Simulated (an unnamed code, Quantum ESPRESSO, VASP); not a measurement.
# One structure in several programs: TiB₂ (P1, 3 atoms in the cell)

Self-consistent single point, at a second geometry (lattice scaled by 0.98). First geometry:

```yaml
crystal:
  lattice:
    - [1.51500, -2.62406, 0.00000]
    - [1.51500, 2.62406, 0.00000]
    - [0.00000, 0.00000, 3.23000]
  atoms:
    - { symbol: Ti, position: [0.99067, 0.99826, 0.00354] }
    - { symbol: B, position: [0.33601, 0.65392, 0.47902] }
    - { symbol: B, position: [0.67331, 0.34782, 0.51745] }
```

Shared settings, as the unnamed code writes them: kpoints.mp_grid.grid = 8 8 7; scf.occupations.method = gaussian; scf.occupations.width = 0.2 eV. Potentials and cutoffs stand in the table.

```tsv
code	model	ΔF from the first geometry (meV/atom)	pressure (GPa)	largest force (eV/Å)	cutoff
Quantum ESPRESSO	PBE, SSSP 1.1.2 efficiency (PBE) pseudopotentials	28.9	18.20	1.746	50 Ry
unnamed code	PBE, default PAW files	29.5	18.30	1.752	default
VASP	PBE, VASP's PBE PAW potentials (set 64)	30.8	18.41	1.759	400 eV
```

For VASP (by 0.4 GPa) the energy change implies a higher mean pressure, against the two pressures, than for the other programs: a sign of finite-basis (Pulay) stress.

Size of the force on each atom (eV/Å): Sizes of forces hide their directions.

| code | Ti1 | B2 | B3 |
|---|---|---|---|
| Quantum ESPRESSO | 0.681 | 1.746 | 1.448 |
| unnamed code | 0.682 | 1.752 | 1.454 |
| VASP | 0.684 | 1.759 | 1.460 |

On the unnamed code's run: spin polarisation is off.

The spread over the programs that give each value: ΔF from the first geometry within 1.9 meV/atom; pressure within 0.21 GPa; largest force within 0.013 eV/Å.

The unnamed code's pressure is given at a fixed set of plane waves, as the other plane-wave codes print theirs; with its correction for the finite basis it is 18.53 GPa (the shift of 0.23 GPa shows how far the cutoff is from converged).

VASP's run is marked for a possible Pulay error in its stress at this cutoff; no cutoff test was made.

The starting cell has typed, rounded lattice constants, without a prior relaxation at this level. Its atoms were displaced at random from the sites of space group no. 191. For this run, on top of that: lattice scaled by 0.98.

Left out of this page: ABINIT, GPAW, CP2K and SIESTA (not drawn, or without a comparable value).

Keys are those of the unnamed code.
